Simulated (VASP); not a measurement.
OSZICAR of a VASP run on ZrO$_{2}$ (fluorite):

### OSZICAR
```
       N       E                     dE             d eps       ncg     rms          rms(c)
DAV:   1     0.217632255399E+03    0.21763E+03   -0.16406E+04   928   0.178E+03
DAV:   2    -0.267171493173E+02   -0.24435E+03   -0.23935E+03  1200   0.419E+02
DAV:   3    -0.354020405705E+02   -0.86849E+01   -0.86780E+01  1408   0.812E+01
DAV:   4    -0.356388293618E+02   -0.23679E+00   -0.23674E+00  1320   0.101E+01
DAV:   5    -0.356421185297E+02   -0.32892E-02   -0.32892E-02  1240   0.104E+00    0.280E+01
DAV:   6    -0.299889252736E+02    0.56532E+01   -0.31423E+01  1008   0.452E+01    0.119E+01
DAV:   7    -0.299297789014E+02    0.59146E-01   -0.12255E+00  1320   0.919E+00    0.724E+00
DAV:   8    -0.298927630107E+02    0.37016E-01   -0.15119E-01  1224   0.417E+00    0.430E-01
DAV:   9    -0.298920175991E+02    0.74541E-03   -0.18220E-02  1120   0.945E-01    0.298E-01
DAV:  10    -0.298924328876E+02   -0.41529E-03   -0.50505E-03  1048   0.715E-01    0.153E-01
DAV:  11    -0.298924095603E+02    0.23327E-04   -0.14496E-03  1112   0.333E-01    0.130E-01
DAV:  12    -0.298923639813E+02    0.45579E-04   -0.23445E-04  1088   0.127E-01    0.578E-03
DAV:  13    -0.298923646909E+02   -0.70959E-06   -0.10181E-05  1128   0.258E-02    0.463E-03
DAV:  14    -0.298923647281E+02   -0.37189E-07   -0.15143E-06   736   0.869E-03
   1 F= -.27936305E+02 E0= -.27936305E+02  d E =-.279363E+02
```

### Question
Which electronic solver shows in the log?

### Answer
It is blocked Davidson (ALGO = Normal, or the opening steps of other solvers). The INCAR had ALGO = Normal.

### Question
Can the final energy be trusted as converged?

### Answer
The run converged. It stopped with EDIFF = 1E-6, NELM = 100, NSW = 40 and EDIFFG = -0.02 after 1 ionic step (PBEsol GGA, plane waves, VASP's PBE PAW potentials (set 64)).

The compound is ZrO2 in the fluorite structure, the high-temperature cubic form, which is unstable at 0 K; the monoclinic form is the stable one at ambient pressure. This run relaxes the cell under an external pressure of 10 GPa (PSTRESS = 100), so F in the last line is the enthalpy, with the PV term included; the energy itself is the one in the last DAV line.
